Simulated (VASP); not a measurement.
Method: PBEsol GGA, VASP's PBE PAW potentials (set 64) (plane waves; VASP). For the alloy's cell: Run with 400 eV cut-off, 6×6×6 Γ-centred mesh, tetrahedra with Blöchl corrections, potentials Zn Se Hg.

```json
[
 {"end member": "HgSe (zinc blende)", "E (eV/atom)": "-2.4052", "V (Å³/atom)": "28.98", "gap (eV)": "0.00"},
 {"end member": "ZnSe (zinc blende)", "E (eV/atom)": "-3.3859", "V (Å³/atom)": "22.36", "gap (eV)": "1.24"}
]
```

An ordered cell with a fraction 0.25 of the second end member relaxes to

Hg3ZnSe4 has the cubic space group P-43m (No. 215), Pearson symbol cP8. Conventional cell: a = b = c = 6.015 Å, α = β = γ = 90.00°. Zn on 1a has 4 Se at 2.462 Å (tetrahedral). Se on 4e has 1 Zn at 2.462 Å and 3 Hg at 2.655 Å (tetrahedral). Hg on 3c is surrounded by 4 Se at 2.655 Å (tetrahedral). (Neighbours: up to the widest gap in distance over summed covalent radii, below 1.35, at either atom; cation-cation and far metal-metal contacts left out.)

Unless said otherwise, spin-orbit coupling is left out, though it shifts the bands of the heavy elements here.

Work out the deviation from a linear volume from the cell above, and estimate the mixing energy and the gap.

Its energy is -2.6395 eV/atom, so the mixing energy is 11 meV/atom. The volume of 27.20 Å³/atom lies -0.5 % from the linear mean. The cell is without a gap at this level.
